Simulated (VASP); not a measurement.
# 1T-BiTeI monolayer and its bilayer

Aim: relax 1T-BiTeI monolayer, place its levels against the vacuum, then find how two sheets stack and bind.

Calculated with VASP 6.6.1; optB86b-vdW; plane waves and PAW (Bi, Te, I), in the first sound run; inputs show where later runs differ.

Most raw output is cut from this account.

## (1) The starting structure

The cell holds 3 atoms: 1 Bi, 1 Te and 1 I. Its edges and angles: a = 4.420 Å, b = 4.420 Å, c = 22.000 Å, α = 90.0°, β = 90.0°, γ = 120.0°. Vacuum lies along c.

Coordinates:

```
Bi Te I
1.0
     4.42000    0.00000    0.00000
    -2.21000    3.82783    0.00000
     0.00000    0.00000   22.00000
Bi Te I
1 1 1
Direct
  0.00000 0.00000 0.49394
  0.33333 0.66667 0.41667
  0.66667 0.33333 0.58939
```

## (2) Relaxing the monolayer

The sheet's cell relaxes in its plane with the atoms, while the vacuum is kept.

File INCAR:

```
SYSTEM = BiTeI
PREC = Normal
ENCUT = 350
EDIFF = 1E-06
NELM = 120
ISMEAR = 0
SIGMA = 0.03
LREAL = .FALSE.
ALGO = Normal
GGA = MK
AGGAC = 0
LUSE_VDW = .TRUE.
PARAM1 = 0.1234
PARAM2 = 1
LASPH = .TRUE.
NBANDS = 15
LORBIT = 11
LWAVE = .FALSE.
LCHARG = .FALSE.
KPAR = 4
IBRION = 2
NSW = 50
ISIF = 3
EDIFFG = -0.015
POTIM = 0.4
IDIPOL = 3
LDIPOL = .TRUE.
DIPOL = 0.5 0.5 0.5
LATTICE_CONSTRAINTS = .TRUE. .TRUE. .FALSE.
```

File POSCAR:

```
BiTeI
1.0
    4.4200000000      0.0000000000      0.0000000000
   -2.2100000000      3.8278322847      0.0000000000
    0.0000000000      0.0000000000     22.0000000000
Bi Te I
1 1 1
Direct
    0.0000000000      0.0000000000      0.4939393939
    0.3333333333      0.6666666667      0.4166666667
    0.6666666667      0.3333333333      0.5893939394
```

File KPOINTS:

```
Automatic mesh
0
Gamma
9 9 1
0 0 0
```

Potentials, in the order of the species: Bi, Te and I (PBE family, release 64).

The run is started by

```bash
$ mpirun -np 4 vasp_std
```

It took 6.2 min on 4 MPI ranks of Intel Xeon Platinum 8488C (Sapphire Rapids), shared host; peak memory 1.9 GiB; 20 min of CPU time.

The gap is read on the k-mesh alone, so it is an upper bound where the band edges lie off the mesh. The PAW data sets were made with PBE, which is usual practice but a small mismatch for other functionals. The data set Bi keeps the semicore shell frozen, which is cheaper and a little less accurate. The run keeps the 6 symmetry operations of its start, so it cannot find a distortion of lower symmetry.

The steps of the relaxation:

| step | energy less that of the first step (eV) | largest force (eV/Å) | pressure (GPa) | volume (Å³) |
| --- | --- | --- | --- | --- |
| 1 | 0.0000 | 0.1886 | -0.29 | 372.22 |
| 2 | -0.0121 | 0.1596 | -0.04 | 364.62 |
| 3 | -0.0130 | 0.1489 | 0.05 | 362.20 |
| 4 | -0.0142 | 0.0703 | 0.02 | 362.02 |
| 5 | -0.0145 | 0.0429 | 0.01 | 361.90 |
| 6 | -0.0145 | 0.0420 | 0.01 | 361.91 |
| 7 | -0.0146 | 0.0364 | 0.01 | 361.65 |
| 8 | -0.0149 | 0.0184 | 0.00 | 360.89 |
| 9 | -0.0149 | 0.0164 | -0.01 | 359.36 |
| 10 | -0.0149 | 0.0020 | 0.00 | 360.07 |

| cell as run | before | after | change |
| --- | --- | --- | --- |
| a (Å) | 4.420 | 4.347 | -1.6 % |
| b (Å) | 4.420 | 4.347 | -1.6 % |

The atoms that moved most (Å, along periodic axes as changes of fractional coordinates times the final cell, across vacuum about the mean position):

| atom | dx | dy | dz | length |
| --- | --- | --- | --- | --- |
| Te2 | 0.000 | 0.000 | -0.021 | 0.021 |
| Bi1 | 0.000 | 0.000 | 0.018 | 0.018 |

The relaxed structure:

```xyz
3
Lattice="4.3473 0.0000 0.0000 -2.1736 3.7648 0.0000 0.0000 0.0000 22.0000" Properties=species:S:1:pos:R:3
Bi    0.0000    0.0000   10.8851
Te    0.0000    2.5099    9.1456
I     2.1736    1.2549   12.9694
```

Numbers from this step:

- electronic cycles: 84
- electrons: 18
- free energy (TOTEN): -3.054 eV
- Fermi energy: -2.736 eV
- metallic: no
- dipole moment: 0, 0, 0.03252 e·Å
- gap on the k-mesh: 1.613 eV
- least direct gap on the k-mesh: 1.956 eV

The run ended after 10 ionic steps, 0.015 eV below its first step, once forces and stress met EDIFFG = -0.015.

VASP counts the dipole in electrons times Å, so a positive number points the physical dipole along −c.

## (3) A second relaxation

The plane waves were chosen for the start cell, so the relaxation is repeated from its end.

Edit INCAR of step 2 so:

```diff
@@ -21,3 +21,3 @@
 IBRION = 2
-NSW = 50
+NSW = 30
 ISIF = 3
```

File POSCAR:

```
BiTeI
1.0
    4.3472621813      0.0000000000      0.0000000000
   -2.1736310906      3.7648394859      0.0000000000
    0.0000000000      0.0000000000     22.0000000000
Bi Te I
1 1 1
Direct
    0.0000000000      0.0000000000      0.4947750959
    0.3333333333      0.6666666667      0.4157069663
    0.6666666667      0.3333333333      0.5895179377
```

KPOINTS is that of step 2.

The run is started by

```bash
$ mpirun -np 4 vasp_std
```

Wall time 71 s (4 MPI ranks); peak memory 1.9 GiB.

Little changed from the start: no atom moved by 0.005 Å and no cell edge by 0.1 %.

Numbers from this step:

- electronic cycles: 21
- dipole moment: 0, 0, 0.03247 e·Å

The start already met the threshold, so nothing moved.

## (4) Vacuum level and density of states

A static run writes the electrostatic potential without exchange and correlation (LVHAR), which is flat in the vacuum and gives the level to count from. The dipole correction cancels the field that unlike faces would set up across the vacuum.

File INCAR:

```
SYSTEM = BiTeI
PREC = Normal
ENCUT = 350
EDIFF = 1E-06
NELM = 120
ISMEAR = 0
SIGMA = 0.03
LREAL = .FALSE.
ALGO = Fast
GGA = MK
AGGAC = 0
LUSE_VDW = .TRUE.
PARAM1 = 0.1234
PARAM2 = 1
LASPH = .TRUE.
NBANDS = 15
LORBIT = 11
LWAVE = .FALSE.
LCHARG = .TRUE.
IDIPOL = 3
LDIPOL = .TRUE.
DIPOL = 0.5 0.5 0.5
LVHAR = .TRUE.
LVACPOTAV = .TRUE.
NEDOS = 1500
LELF = .TRUE.
```

POSCAR is that of step 3.

KPOINTS is that of step 3.

File KPOINTS_OPT:

```
Line mode
14
Line-mode
Reciprocal
  0.00000000   0.00000000   0.00000000 GAMMA
  0.50000000   0.00000000   0.00000000 M

  0.50000000   0.00000000   0.00000000 M
  0.33333333   0.33333333   0.00000000 K

  0.33333333   0.33333333   0.00000000 K
  0.00000000   0.00000000   0.00000000 GAMMA
```

The run is started by

```bash
$ mpirun -np 4 vasp_std
```

Run time: 33 s. Hardware: 4 MPI ranks; peak memory 1 GiB.

Numbers from this step:

| Item | Value |
| --- | --- |
| electronic cycles | 19 |
| Fermi energy | -2.752 eV |
| least gap on mesh and path | 1.602 eV |
| least direct gap on mesh and path | 1.956 eV |
| dipole moment | 0, 0, 0.03245 e·Å |
| vacuum levels | 3.189, 2.829 eV |
| ionisation potentials of the upper and lower face | 6.071, 5.711 eV |
| electron affinities of the upper and lower face | 4.469, 4.109 eV |

Electronic bands along the path, in eV, zero at the valence-band top; v1 is the highest filled band, c1 the lowest empty one:

| point | v4 | v3 | v2 | v1 | c1 | c2 | c3 | c4 |
| --- | --- | --- | --- | --- | --- | --- | --- | --- |
| Γ | -1.00 | -0.47 | -0.35 | -0.35 | 1.60 | 2.25 | 2.25 | 4.64 |
| 0.46 of the way | -1.66 | -1.17 | -0.48 | -0.25 | 2.10 | 2.81 | 3.14 | 5.12 |
| M | -2.21 | -1.39 | -0.80 | -0.71 | 2.30 | 3.13 | 3.16 | 4.87 |
| 0.54 of the way | -2.56 | -1.22 | -1.13 | -0.51 | 2.79 | 3.08 | 3.33 | 5.54 |
| K | -3.01 | -1.23 | -1.10 | -0.58 | 2.78 | 3.24 | 3.63 | 6.74 |
| 0.54 of the way | -1.72 | -1.05 | -0.88 | -0.10 | 2.37 | 2.82 | 3.18 | 5.29 |
| Γ | -1.00 | -0.47 | -0.35 | -0.35 | 1.60 | 2.25 | 2.25 | 4.64 |

Of the projections kept (Bi, Te, I), the largest for each band there; the rest of the weight can lie on other orbitals:

| point | v4 | v3 | v2 | v1 | c1 | c2 | c3 | c4 |
| --- | --- | --- | --- | --- | --- | --- | --- | --- |
| Γ | I 0.57 | Te 0.65 | Te 0.51 | Te 0.51 | Bi 0.69 | Bi 0.67 | Bi 0.67 | Te 0.64 |
| M | Bi 0.46 | I 0.50 | Te 0.47 | I 0.58 | Bi 0.61 | Bi 0.59 | Bi 0.55 | Bi 0.53 |
| K | I 0.42 | I 0.65 | Te 0.45 | I 0.46 | Bi 0.55 | Bi 0.55 | Bi 0.62 | Te 0.57 |
| Γ | I 0.57 | Te 0.65 | Te 0.51 | Te 0.51 | Bi 0.69 | Bi 0.67 | Bi 0.67 | Te 0.64 |

Zero at the Fermi level. Planar average of the electrostatic potential against height:

| height (Å) | planar average of the electrostatic potential (eV) |
| --- | --- |
| 0.0 | 5.76 |
| 0.5 | 5.58 |
| 1.0 | 5.58 |
| 1.5 | 5.58 |
| 2.0 | 5.58 |
| 2.5 | 5.58 |
| 3.0 | 5.58 |
| 3.5 | 5.58 |
| 4.0 | 5.58 |
| 4.5 | 5.58 |
| 5.0 | 5.58 |
| 5.5 | 5.58 |
| 6.0 | 5.57 |
| 6.5 | 5.55 |
| 7.0 | 5.46 |
| 7.5 | 5.10 |
| 8.0 | 3.75 |
| 8.5 | -2.31 |
| 9.0 | -9.58 |
| 9.5 | -8.41 |
| 10.0 | -3.95 |
| 10.5 | -7.10 |
| 11.0 | -8.31 |
| 11.5 | -4.03 |
| 12.0 | 0.0986 |
| 12.5 | -6.06 |
| 13.0 | -9.72 |
| 13.5 | -4.07 |
| 14.0 | 3.65 |
| 14.5 | 5.39 |
| 15.0 | 5.81 |
| 15.5 | 5.91 |
| 16.0 | 5.93 |
| 16.5 | 5.94 |
| 17.0 | 5.94 |
| 17.5 | 5.94 |
| 18.0 | 5.94 |
| 18.5 | 5.94 |
| 19.0 | 5.94 |
| 19.5 | 5.94 |
| 20.0 | 5.94 |
| 20.5 | 5.94 |
| 21.0 | 5.94 |
| 21.5 | 5.94 |

Density of states in the PAW spheres, an atom over height of the layer and energy from the Fermi level.

Values in states/eV, 22 rows by 3 columns, each cell a mean:
```
0.00 0.00 0.00
0.20 0.08 0.12
0.63 0.26 0.55
1.16 0.40 1.39
0.90 0.32 1.31
0.58 0.31 0.91
0.24 0.42 0.54
0.33 0.59 0.59
0.37 0.74 0.75
0.29 0.57 0.42
0.22 0.43 0.28
0.17 0.34 0.22
0.00 0.00 0.00
0.00 0.00 0.00
0.00 0.00 0.00
0.00 0.00 0.00
0.00 0.00 0.00
0.00 0.00 0.00
0.00 0.00 0.00
0.00 0.00 0.00
0.00 0.00 0.00
0.00 0.00 0.00
```
Columns: height of the layer (Å) from 9.1 to 13 (not evenly spaced); rows upwards: energy from the Fermi level (eV) from -7.9 to 0.5.

ELF in the ca plane at fractional y = 0.000, with atoms of Bi within 0.2 Å of it. It is the smooth field of the valence electrons, not physical close to the nuclei.

Values, 6 rows by 16 columns, each cell a mean:
```
0.00 0.00 0.00 0.01 0.06 0.23 0.79 0.93 0.44 0.07 0.03 0.00 0.00 0.00 0.00 0.00
0.00 0.00 0.01 0.11 0.39 0.51 0.54 0.56 0.35 0.52 0.29 0.04 0.00 0.00 0.00 0.00
0.03 0.00 0.03 0.29 0.70 0.75 0.44 0.13 0.60 0.81 0.57 0.12 0.01 0.00 0.00 0.00
0.00 0.00 0.02 0.24 0.65 0.71 0.44 0.19 0.53 0.78 0.52 0.10 0.01 0.00 0.00 0.01
0.00 0.00 0.00 0.06 0.25 0.40 0.63 0.74 0.33 0.35 0.18 0.02 0.00 0.01 0.00 0.02
0.00 0.00 0.00 0.01 0.03 0.21 0.83 0.94 0.49 0.04 0.01 0.00 0.00 0.00 0.00 0.00
```
Columns run along c (16.0 Å, from fractional 0.18 to 0.91 of the cell), rows up along a (4.3 Å). Atoms in or near the plane, at fractional coordinates: Bi at (0.49, 0.00).

Valence density in the ca plane at fractional y = 0.000, with atoms of Bi within 0.2 Å of it. It is the smooth field of the valence electrons, not physical close to the nuclei.

Ten even steps from '0' (0.00 e/Å³) to '9' (0.32 e/Å³), each cell a mean:
```
00000000000000126863598411000000000000000000
00000000000001135898996321100000000000000000
00000000000012345678764333210000000000000000
00000000000123555443333455431000000000000000
00000000000135676432123578742000000000000000
00000000000135776422123589742100000000000000
00000000000124665432223467631000000000000000
00000000000012445555543344321000000000000000
00000000000001235799985322110000000000000000
00000000000000125886797411000000000000000000
00000000000000126850388410000000000000000000
```
Columns run along c (16.0 Å, from fractional 0.18 to 0.91 of the cell), rows up along a (4.3 Å). Atoms in or near the plane, at fractional coordinates: Bi at (0.49, 0.00).

The map of layer states is cut here 0.5 eV above the Fermi level, so it leaves out the states above that.

The vacuum level lies 6.07 eV above the highest filled level at the upper face; the two faces differ by 0.36 eV, the step that the slab's dipole of 0.032 e·Å makes.

VASP counts the dipole in electrons times Å, so a positive number points the physical dipole along −c.

The program found no field-free point at its default tolerance, but its printed level agrees with the flat part of the planar average.

## (5) The slab in a field, field -0.1

A field across the slab, with the atoms held, gives the electronic response: the dipole changes linearly with the field, and the energy has a linear term from the slab's own dipole and a quadratic one from its polarisability.

Edit INCAR of step 4 so:

```diff
@@ -18,3 +18,4 @@
 LWAVE = .FALSE.
-LCHARG = .TRUE.
+LCHARG = .FALSE.
+KPAR = 4
 IDIPOL = 3
@@ -22,5 +23,2 @@
 DIPOL = 0.5 0.5 0.5
-LVHAR = .TRUE.
-LVACPOTAV = .TRUE.
-NEDOS = 1500
-LELF = .TRUE.
+EFIELD = -0.1
```

POSCAR is that of step 4.

KPOINTS is that of step 4.

The run is started by

```bash
$ mpirun -np 4 vasp_std
```

The job ended after 74 s (4 MPI ranks; peak memory 1.9 GiB).

This step gave:

* electronic cycles: 21
* free energy (TOTEN): -3.053 eV
* Fermi energy: -2.74 eV
* dipole moment: 0, 0, -0.02298 e·Å
* gap on the k-mesh: 1.617 eV
* least direct gap on the k-mesh: 1.959 eV

Energy at zero smearing: -3.05324 eV.

## (6) The slab in a field, field 0.1

Edit INCAR of step 5 so:

```diff
@@ -23,2 +23,2 @@
 DIPOL = 0.5 0.5 0.5
-EFIELD = -0.1
+EFIELD = 0.1
```

POSCAR is that of step 5.

KPOINTS is that of step 5.

The run is started by

```bash
$ mpirun -np 4 vasp_std
```

Run time: 81 s. Hardware: 4 MPI ranks; peak memory 1.9 GiB; 4.3 min of CPU time.

This step gave:

* electronic cycles: 23
* free energy (TOTEN): -3.060 eV
* Fermi energy: -2.701 eV
* dipole moment: 0, 0, 0.08810 e·Å
* gap on the k-mesh: 1.608 eV
* least direct gap on the k-mesh: 1.954 eV

Energy at zero smearing: -3.05975 eV.

## (7) With spin-orbit coupling

This step: optB86b-vdW, spin-orbit coupling; plane waves and PAW (Bi, Te, I) (VASP 6.6.1).

For heavy elements spin-orbit coupling shifts the highest filled levels.

Edit INCAR of step 6 so:

```diff
@@ -15,4 +15,7 @@
 LASPH = .TRUE.
-NBANDS = 15
-LORBIT = 11
+LNONCOLLINEAR = .TRUE.
+MAGMOM = 0 0 0 0 0 0 0 0 0
+NBANDS = 30
+GGA_COMPAT = .FALSE.
+LSORBIT = .TRUE.
 LWAVE = .FALSE.
@@ -23,2 +26 @@
 DIPOL = 0.5 0.5 0.5
-EFIELD = 0.1
```

POSCAR is that of step 6.

KPOINTS is that of step 6.

KPOINTS_OPT is that of step 4.

The run is started by

```bash
$ mpirun -np 4 vasp_ncl
```

Elapsed: 3.2 min, on 4 MPI ranks; peak memory 3.5 GiB; 10 min of CPU time.

VASP adds spin-orbit coupling inside the spheres on scalar-relativistic partial waves, which describe the 6p1/2 states imperfectly, so such gaps can be off by a tenth of an eV or more.

This step gave:

- electronic cycles: 19
- free energy (TOTEN): -3.745 eV
- Fermi energy: -2.596 eV
- least gap on mesh and path: 0.7579 eV
- least direct gap on mesh and path: 0.9254 eV
- dipole moment: 0, 0, 0.03818 e·Å

On-site spin-orbit energy by atom:

| atom | on-site spin-orbit energy (eV) |
| --- | --- |
| Bi1 | -0.928 |
| Te2 | -0.235 |
| I3 | -0.284 |

Electronic bands along the path, in eV, zero at the valence-band top; v1 is the highest filled band, c1 the lowest empty one:

| point | v4 | v3 | v2 | v1 | c1 | c2 | c3 | c4 |
| --- | --- | --- | --- | --- | --- | --- | --- | --- |
| Γ | -0.38 | -0.38 | -0.19 | -0.19 | 0.78 | 0.78 | 2.19 | 2.19 |
| 0.46 of the way | -0.71 | -0.68 | -0.27 | -0.26 | 1.54 | 1.63 | 2.75 | 2.83 |
| M | -1.01 | -1.01 | -0.63 | -0.63 | 1.83 | 1.83 | 3.01 | 3.01 |
| 0.54 of the way | -1.16 | -1.13 | -0.63 | -0.60 | 2.08 | 2.34 | 3.04 | 3.24 |
| K | -1.31 | -1.21 | -0.68 | -0.67 | 2.16 | 2.54 | 2.92 | 3.42 |
| 0.54 of the way | -0.94 | -0.89 | -0.24 | -0.21 | 1.65 | 1.94 | 2.80 | 2.99 |
| Γ | -0.38 | -0.38 | -0.19 | -0.19 | 0.78 | 0.78 | 2.19 | 2.19 |

Force by atom:

| atom | x (eV/Å) | y (eV/Å) | z (eV/Å) | size |
| --- | --- | --- | --- | --- |
| Bi1 | 0.000 | 0.000 | 0.037 | 0.037 |
| Te2 | 0.000 | 0.000 | -0.107 | 0.107 |
| I3 | 0.000 | 0.000 | 0.070 | 0.070 |

## (8) A rigid stacking

This step: optB86b-vdW; plane waves and PAW (Bi, Te, I) (VASP 6.6.1).

System of this step: bilayer of 1T-BiTeI monolayer. The cell holds 6 atoms: 2 Bi, 2 Te and 2 I. Cell: a = 4.347 Å, b = 4.347 Å, c = 27.748 Å, α = 90.0°, β = 90.0°, γ = 120.0°. upper sheet same orientation, shifted by (0.00, 0.00). Vacuum lies along c.

Two rigid sheets are set at a typed distance in several high-symmetry stackings, to find where to start. The upper sheet is shifted or turned in the plane and never flipped over.

File INCAR:

```
SYSTEM = BiTeI
PREC = Normal
ENCUT = 350
EDIFF = 1E-05
NELM = 120
ISMEAR = 0
SIGMA = 0.03
LREAL = .FALSE.
ALGO = Fast
GGA = MK
AGGAC = 0
LUSE_VDW = .TRUE.
PARAM1 = 0.1234
PARAM2 = 1
LASPH = .TRUE.
NBANDS = 24
LORBIT = 11
LWAVE = .FALSE.
LCHARG = .FALSE.
KPAR = 4
IDIPOL = 3
LDIPOL = .TRUE.
DIPOL = 0.5 0.5 0.498
```

File POSCAR:

```
BiTeI
1.0
    4.3472621813      0.0000000000      0.0000000000
   -2.1736310906      3.7648394859      0.0000000000
    0.0000000000      0.0000000000     27.7476827416
Bi Te I
2 2 2
Direct
    0.0000000000      0.0000000000      0.3690217600
    0.0000000000      0.0000000000      0.6185504000
    0.3333333300      0.6666666700      0.3063318900
    0.3333333300      0.6666666700      0.5558605200
    0.6666666700      0.3333333300      0.4441394800
    0.6666666700      0.3333333300      0.6936681100
```

KPOINTS is that of step 7.

The run is started by

```bash
$ mpirun -np 4 vasp_std
```

Elapsed: 74 s, on 4 MPI ranks; peak memory 2.1 GiB.

Numbers from this step:

```
electronic cycles              : 17
electrons                      : 36
free energy (TOTEN)            : -6.397 eV
Fermi energy                   : -0.7318 eV
dipole moment                  : 0, 0, 0.06891 e·Å
gap on the k-mesh              : 1.230 eV
least direct gap on the k-mesh : 1.411 eV
```

Energy at zero smearing: -6.39677 eV.

## (9) A rigid stacking

INCAR is that of step 8.

File POSCAR:

```
BiTeI
1.0
    4.3472621813      0.0000000000      0.0000000000
   -2.1736310906      3.7648394859      0.0000000000
    0.0000000000      0.0000000000     27.7476827416
Bi Te I
2 2 2
Direct
    0.0000000000      0.0000000000      0.3690217600
    0.3333333300      0.6666666700      0.6185504000
    0.3333333300      0.6666666700      0.3063318900
    0.6666666700      0.3333333300      0.5558605200
    0.6666666700      0.3333333300      0.4441394800
    0.0000000000      1.0000000000      0.6936681100
```

KPOINTS is that of step 8.

The run is started by

```bash
$ mpirun -np 4 vasp_std
```

Elapsed: 82 s, on 4 MPI ranks; peak memory 2.1 GiB.

Energy at zero smearing: -5.93518 eV.

## (10) A rigid stacking

INCAR is that of step 9.

File POSCAR:

```
BiTeI
1.0
    4.3472621813      0.0000000000      0.0000000000
   -2.1736310906      3.7648394859      0.0000000000
    0.0000000000      0.0000000000     27.7476827416
Bi Te I
2 2 2
Direct
    0.0000000000      0.0000000000      0.3690217600
    0.6666666700      0.3333333300      0.6185504000
    0.3333333300      0.6666666700      0.3063318900
    1.0000000000      0.0000000000      0.5558605200
    0.6666666700      0.3333333300      0.4441394800
    0.3333333300      0.6666666700      0.6936681100
```

KPOINTS is that of step 9.

The run is started by

```bash
$ mpirun -np 4 vasp_std
```

The job ended after 63 s (4 MPI ranks; peak memory 2.1 GiB).

Energy at zero smearing: -6.38134 eV.

## (11) A rigid stacking

INCAR is that of step 10.

Edit POSCAR of step 10 so:

```diff
@@ -9,5 +9,5 @@
     0.0000000000      0.0000000000      0.3690217600
-    0.6666666700      0.3333333300      0.6185504000
+    0.0000000000      0.0000000000      0.6185504000
     0.3333333300      0.6666666700      0.3063318900
-    1.0000000000      0.0000000000      0.5558605200
+    0.6666666700      0.3333333300      0.5558605200
     0.6666666700      0.3333333300      0.4441394800
```

KPOINTS is that of step 10.

The run is started by

```bash
$ mpirun -np 4 vasp_std
```

Run time: 79 s. Hardware: 4 MPI ranks; peak memory 2.1 GiB; 4.1 min of CPU time.

Energy at zero smearing: -5.92747 eV.

## (12) A rigid stacking

INCAR is that of step 11.

File POSCAR:

```
BiTeI
1.0
    4.3472621813      0.0000000000      0.0000000000
   -2.1736310906      3.7648394859      0.0000000000
    0.0000000000      0.0000000000     27.7476827416
Bi Te I
2 2 2
Direct
    0.0000000000      0.0000000000      0.3690217600
    0.3333333300      0.6666666700      0.6185504000
    0.3333333300      0.6666666700      0.3063318900
    0.0000000000      1.0000000000      0.5558605200
    0.6666666700      0.3333333300      0.4441394800
    0.6666666700      0.3333333300      0.6936681100
```

KPOINTS is that of step 11.

The run is started by

```bash
$ mpirun -np 4 vasp_std
```

It took 60 s on 4 MPI ranks; peak memory 2.1 GiB; 3.2 min of CPU time.

Energy at zero smearing: -6.39384 eV.

## (13) A rigid stacking

INCAR is that of step 12.

File POSCAR:

```
BiTeI
1.0
    4.3472621813      0.0000000000      0.0000000000
   -2.1736310906      3.7648394859      0.0000000000
    0.0000000000      0.0000000000     27.7476827416
Bi Te I
2 2 2
Direct
    0.0000000000      0.0000000000      0.3690217600
    0.6666666700      0.3333333300      0.6185504000
    0.3333333300      0.6666666700      0.3063318900
    0.3333333300      0.6666666700      0.5558605200
    0.6666666700      0.3333333300      0.4441394800
    1.0000000000      0.0000000000      0.6936681100
```

KPOINTS is that of step 12.

The run is started by

```bash
$ mpirun -np 4 vasp_std
```

It took 62 s on 4 MPI ranks; peak memory 2.1 GiB; 3.2 min of CPU time.

Energy at zero smearing: -6.38834 eV.

(Part 1 of 2 ends here.)

[Lines on the potential files, build, host, timing and source positions are cut from VASP's logs without a mark.]

[Logs are printed without paths, hosts, clocks, repeated set-up lines and the standing remarks that a program may print on its own settings, such as how far it seeks lower states.]

[Hosts, paths, dates, database ids (printed as entryN), source tags and the programs' standing remarks are cut or masked in the printed files.]

[Runs that stopped without an error message from VASP are left out.]

[In band tables of VASP the shares of atoms and orbitals are scaled to a sum of 1 inside the atoms' spheres.]
